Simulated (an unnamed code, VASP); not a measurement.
Two plane-wave programs on In2SeS (an interface model)

```xyz
8
Lattice="3.8925 0.0000 0.0000 -1.9462 3.3710 0.0000 0.0000 0.0000 28.7600" Properties=species:S:1:pos:R:3 pbc="T T T"
Se    1.9462    1.1237    7.7028
Se    1.9462    1.1237   13.1247
In    0.0000    2.2473    9.0378
In    0.0000    2.2473   11.7933
In    0.0000    2.2473   17.0404
In    0.0000    2.2473   19.8097
S     0.0000    0.0000   15.8886
S     0.0000    0.0000   20.9627
```

Alike in both runs: functional PBEsol; dispersion D4; k mesh 12 × 12 × 1; occupations gaussian, width 0.04 eV; no spin polarisation.

The unnamed code relaxed the structure, and its values are those at the end. VASP's run is a single point on that final structure, the one shown.

|  | VASP | unnamed code |
| --- | --- | --- |
| version | VASP 6.6.1 | unnamed code |
| potentials or method | VASP PAW PBE potentials, release 64 (Se, In_d, S) | scalar-relativistic, plane waves, PAW |
| plane-wave cutoff (eV) | 520 | 420 |
| valence electrons in the cell | 76 | 96 |

VASP gave:

```
gap on the k mesh at the Fermi level (eV) : 1.17
least direct gap on the mesh (eV)         : 1.24
rms of the force components (eV/Å)        : 0.009
```

Problem. Estimate the unnamed code's values.

Solution. gap on the k mesh at the Fermi level (eV): 1.16; least direct gap on the mesh (eV): 1.23; rms of the force components (eV/Å): 0.000.

The two sets of potentials don't hold the same shells in valence. The unnamed code warned: «structure_snapped_to_symmetry».

Caveats: the PAW data sets were made with another functional, which shifts forces and pressure a little (VASP); spin-orbit coupling is left out, which moves the levels of the heavy elements. PBEsol gaps usually lie below the measured ones, often by a third to a half.

Cost of the runs:

|  | unnamed code | VASP |
| --- | --- | --- |
| wall time | 121 s | not given |
| run on | 2 threads | 1 core |
| processor | Intel Xeon Platinum 8259CL (Skylake/Cascade Lake) | Intel Xeon Platinum 8488C (Sapphire Rapids) |
| launch command | `dft run input.yaml --threads 2 --pin off --max-ram 5120MiB --backend cpu --events-out ev --progress --plain --runs-dir out` | `mpirun -np 1 vasp_std > vasp.out` |

Each time is that of a single run on a shared host, so it is rough. The unnamed code's time covers its whole relaxation, of 6 steps. The unnamed code was a development build.
